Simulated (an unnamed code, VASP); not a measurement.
# Pt in two plane-wave programs, part 2 of 2

Aim: how closely do two programs agree when they are given the same cell, functional and k mesh? Of the first pair: The structure shown is the end of the unnamed-code relaxation below.

VASP 6.6.1 and the unnamed code.

So far. Step 3 (VASP: single point, PBEsol, relaxed cell, pair 1): The run ends at a pressure of -0.10 GPa, with forces up to 0.011 eV/Å.

### Step 5. The unnamed code: relaxation, PBEsol

Level of this step: the unnamed code beside VASP: Kohn-Sham DFT, plane waves, PBEsol (unnamed code).

The two programs are compared at the cell with which this relaxation starts, whose forces are those of its first step.

The structure compared here is the start of the unnamed-code relaxation; VASP solves that cell, so the two are compared at the walk's first step.

File input.yaml:

```yaml
crystal:
  lattice:
    - [1.9088069037, 1.9088069037, 0.0]
    - [-1.9088069037, 1.9088069037, 0.0]
    - [0.0, 0.0, 39.480016]
  atoms:
    - { symbol: Pt, position: [0.0, 0.0, 0.1624672204] }
    - { symbol: Pt, position: [0.5, 0.5, 0.2127206986] }
    - { symbol: Pt, position: [0.0, 0.0, 0.2639309974] }
    - { symbol: Pt, position: [0.5, 0.5, 0.3151412962] }
    - { symbol: Pt, position: [0.0, 0.0, 0.3653947744] }
  periodic: [true, true, false]
kpoints:
  mp_grid: { grid: [12, 12, 1] }
hamiltonian:
  xc: pbesol
  pseudopotentials: { kind: paw, paw: { folder: soft_1 }, xc_functional: pbe }
scf:
  occupations: { method: methfessel_paxton, width: 0.2 }
output:
  forces: true
  stress: true
  eigenvalues: true
  write_density: true
  write_potential: true
  elf: true
  volumetric_format: npy
relax:
  adjacent_minimum: "off"
  f_tol: 0.001
  max_steps: 60
  cell: { stress_2d_tol: 0.002 }
```

The run is started by

```console
> dft run input.yaml --threads 4 --pin off --max-ram 16384MiB --backend cpu --events-out ev --progress --plain --runs-dir out
```

Numbers of over 12 decimals in the logs are rounded to 6 here.

The program printed:

```text
[...]
Crystal: 5 atoms, lattice volume = 287.694 Å³
Basis set: ecut = 420 eV, 5727 PW (Γ), exchange–correlation on 40×40×540 points (8 copies of the dense FFT grid, shifted against one another)
Bands: 54, of which v1, the nominal top of the filled ones, is band 45 counted from 1 (44 counted from 0)
Symmetry: 16 space group operations
[...]
k-points: 28 of 144
[...]
cell:  # Å, volume = 287.3112 Å³
    - [1.907536, 1.907536, 0.0]
    - [-1.907536, 1.907536, 0.0]
    - [0.0, 0.0, 39.480016]
  atoms:
    - { symbol: Pt, position: [0, 0, 0.162325] }
    - { symbol: Pt, position: [0.500000, 0.500000, 0.212626] }
    - { symbol: Pt, position: [0, 0, 0.2639309974] }
    - { symbol: Pt, position: [0.500000, 0.500000, 0.315236] }
    - { symbol: Pt, position: [0, 0, 0.365537] }
[key lines of the parts left out:]
SCF converged after 8 iterations
Free energy (F): -61924.894573 eV
Fermi energy:    -5.842709 eV
P = ½ c Tr σ = 0.0010 N/m
```

It took 60 s on 4 threads of Arm Neoverse V1, shared host; peak memory 0.84 GiB.

### Step 6. VASP: single point, PBEsol, start cell, pair 2

The same cell, functional, mesh and smearing now go to VASP, with its own data sets.

File INCAR:

```
SYSTEM = Pt
PREC = Accurate
ENCUT = 400
EDIFF = 1E-06
NELM = 120
ISMEAR = 1
SIGMA = 0.2
LREAL = .FALSE.
ALGO = Normal
GGA = PS
NBANDS = 31
LASPH = .TRUE.
LORBIT = 11
LWAVE = .FALSE.
LCHARG = .FALSE.
ISIF = 2
LDIPOL = .TRUE.
IDIPOL = 3
DIPOL = 0.5 0.5 0.264
LVHAR = .TRUE.
GGA_COMPAT = .FALSE.
NELMDL = -8
KPAR = 2
```

File POSCAR:

```
Pt
1.0
    1.9088070000      1.9088070000      0.0000000000
   -1.9088070000      1.9088070000      0.0000000000
    0.0000000000      0.0000000000     39.4800160000
Pt
5
Direct
    0.0000000000      0.0000000000      0.1624672087
    0.5000000000      0.5000000000      0.2127207091
    0.0000000000      0.0000000000      0.2639309974
    0.5000000000      0.5000000000      0.3151412857
    0.0000000000      0.0000000000      0.3653947861
```

File KPOINTS:

```
Automatic mesh
0
Gamma
12 12 1
0 0 0
```

PAW data sets: Pt (PBE family, release 64).

The run is started by

```console
> mpirun -np 2 vasp_std
```

The program printed:

```text
[banner, memory and clock lines left out]
running    2 mpi-ranks, on    1 nodes
[...]
[... a notice as in an earlier step ...]

 LDA part: xc-table for (Slater+PW92), standard interpolation
 POSCAR, INCAR and KPOINTS ok, starting setup
[...]
entering main loop
       N       E                     dE             d eps       ncg     rms          rms(c)
DAV:   1     0.329839474678E+03    0.32984E+03   -0.17899E+04  1744   0.106E+03
DAV:   2    -0.118664094604E+02   -0.34171E+03   -0.32431E+03  2367   0.241E+02
DAV:   3    -0.342364989618E+02   -0.22370E+02   -0.20617E+02  2125   0.617E+01
DAV:   4    -0.350729036186E+02   -0.83640E+00   -0.76981E+00  2225   0.110E+01
[...]
DAV:  28    -0.328021659780E+02   -0.14555E-05   -0.57312E-08  1141   0.154E-03    0.808E-04
DAV:  29    -0.328021671105E+02   -0.11325E-05   -0.24625E-08  1127   0.772E-04    0.754E-04
DAV:  30    -0.328021672320E+02   -0.12147E-06   -0.82112E-09  1120   0.478E-04
   1 F= -.32802167E+02 E0= -.32800870E+02  d E =-.389177E-02
```

Parts of OUTCAR (step 6):

```text
  Total       -0.2470614     -0.2470614     -0.0914418      0.0000000      0.0000000     -0.0000000
  in kB       -1.3758914     -1.3758914     -0.5092417      0.0000000      0.0000000     -0.0000000
  external PRESSURE =      -1.0870082 kB  Pullay stress =       0.0000000 kB

 POSITION                                       TOTAL-FORCE (eV/Angst)
 -----------------------------------------------------------------------------------
      0.00000      0.00000      6.41421         0.000000      0.000000      0.009821
      0.00000      1.90881      8.39822         0.000000      0.000000     -0.011835
      0.00000      0.00000     10.42000         0.000000      0.000000     -0.000000
      0.00000      1.90881     12.44178        -0.000000     -0.000000      0.011835
      0.00000      0.00000     14.42579        -0.000000     -0.000000     -0.009821
 -----------------------------------------------------------------------------------
    total drift:                                0.000000      0.000000     -0.000020

  FREE ENERGIE OF THE ION-ELECTRON SYSTEM (eV)
  ---------------------------------------------------
  free  energy   TOTEN  =       -32.8021672320 eV

  energy  without entropy=      -32.7982754636  energy(sigma->0) =      -32.80086998

[... 1 part as in an earlier step ...]

[... 2 further parts left out ...]
[key lines of the parts left out:]
E-fermi :  -1.4215
```

The run ends at a pressure of -0.11 GPa, with forces up to 0.012 eV/Å.

### Step 7. Comparison

What differs besides the data sets and the points named for the pairs above, as far as they apply: the data sets hold 90 valence electrons in the unnamed code (on its PAW soft_1 files) and 50 in VASP. Total energies have different zeros and are not compared.

The largest component of a force difference here is 11 meV/Å. Where the cell holds vacuum, a pressure given here is an average over it and none of the material.

### Step 8. The unnamed code: relaxation, PBEsol

This run makes the geometry at which the two programs are then compared.

The structure compared here is the end of the unnamed-code relaxation.

This is the run of step 5 again, met here at its other cell.

### Step 9. VASP: single point, PBEsol, relaxed cell, pair 3

The same cell, functional, mesh and smearing now go to VASP, with its own data sets.

INCAR is that of step 6.

File POSCAR:

```
Pt
1.0
    1.9075355271      1.9075355271      0.0000000000
   -1.9075355271      1.9075355271      0.0000000000
    0.0000000000      0.0000000000     39.4800160000
Pt
5
Direct
    0.0000000000      0.0000000000      0.1623246474
    0.5000000000      0.5000000000      0.2126255959
    0.0000000000      0.0000000000      0.2639309974
    0.5000000000      0.5000000000      0.3152363989
    0.0000000000      0.0000000000      0.3655373474
```

KPOINTS is that of step 6.

The run is started by

```console
> mpirun -np 2 vasp_std
```

The program printed:

```text
[... set-up lines as in an earlier step ...]
 entering main loop
       N       E                     dE             d eps       ncg     rms          rms(c)
DAV:   1     0.325807643369E+03    0.32581E+03   -0.17988E+04  1776   0.106E+03
DAV:   2    -0.136233903000E+02   -0.33943E+03   -0.32515E+03  2382   0.240E+02
DAV:   3    -0.345046805771E+02   -0.20881E+02   -0.19471E+02  2104   0.598E+01
DAV:   4    -0.350803428716E+02   -0.57566E+00   -0.56437E+00  2263   0.103E+01
[...]
DAV:  28    -0.328022887165E+02   -0.14924E-05   -0.55599E-08  1127   0.149E-03    0.806E-04
DAV:  29    -0.328022898285E+02   -0.11120E-05   -0.25040E-08  1141   0.816E-04    0.685E-04
DAV:  30    -0.328022899658E+02   -0.13731E-06   -0.78958E-09  1120   0.437E-04
   1 F= -.32802290E+02 E0= -.32800816E+02  d E =-.442155E-02
```

From OUTCAR (step 9):

```text
  Total       -0.1804725     -0.1804725     -0.1524610      0.0000000      0.0000000      0.0000000
  in kB       -1.0063964     -1.0063964     -0.8501915      0.0000000      0.0000000      0.0000000
  external PRESSURE =      -0.9543281 kB  Pullay stress =       0.0000000 kB

 POSITION                                       TOTAL-FORCE (eV/Angst)
 -----------------------------------------------------------------------------------
      0.00000      0.00000      6.40858        -0.000000      0.000000      0.010957
      0.00000      1.90754      8.39446         0.000000     -0.000000      0.001098
      0.00000      0.00000     10.42000         0.000000      0.000000      0.000000
      0.00000      1.90754     12.44554        -0.000000      0.000000     -0.001098
      0.00000      0.00000     14.43142         0.000000      0.000000     -0.010957
 -----------------------------------------------------------------------------------
    total drift:                               -0.000000      0.000000     -0.000020

  FREE ENERGIE OF THE ION-ELECTRON SYSTEM (eV)
  ---------------------------------------------------
  free  energy   TOTEN  =       -32.8022899658 eV

  energy  without entropy=      -32.7978684112  energy(sigma->0) =      -32.80081611

[... 1 part as in an earlier step ...]

[... 2 further parts left out ...]
[key lines of the parts left out:]
E-fermi :  -1.4165
```

The run ends at a pressure of -0.10 GPa, with forces up to 0.011 eV/Å.

### Step 10. Comparison

What differs besides the data sets and the points named for the pairs above, as far as they apply: the data sets hold 90 valence electrons in the unnamed code (on its PAW soft_1 files) and 50 in VASP. Total energies have different zeros and are not compared.

The largest component of a force difference here is 11 meV/Å. Where the cell holds vacuum, a pressure given here is an average over it and none of the material.

### Step 11. Results

| Quantity | Value |
| --- | --- |
| r.m.s. force difference (single point, PBEsol, relaxed cell, pair 1) | 4.1 meV/Å |
| r.m.s. force difference (single point, PBEsol, start cell, pair 2) | 4.0 meV/Å |
| r.m.s. force difference (single point, PBEsol, relaxed cell, pair 3) | 4.0 meV/Å |

The r.m.s. force difference is 4.1 meV/Å (single point, PBEsol, relaxed cell, pair 1), within the 12 meV/Å picked in this series as the mark of a large difference. The data sets hold unlike numbers of valence electrons (90 in the unnamed code and 50 in VASP), so part of the differences may come from the potentials. How closely two codes agree says nothing of how well the functional describes the real material.

[Lines on the potential files, build, host, timing and source positions are cut from VASP's logs without a mark.]

[Logs are printed without paths, hosts, clocks, repeated set-up lines and the standing remarks that a program may print on its own settings, such as how far it seeks lower states.]

[Hosts, paths, dates, database ids (printed as entryN), source tags and the programs' standing remarks are cut or masked in the printed files.]

[VASP runs that did not converge can be left out without a line of their own.]
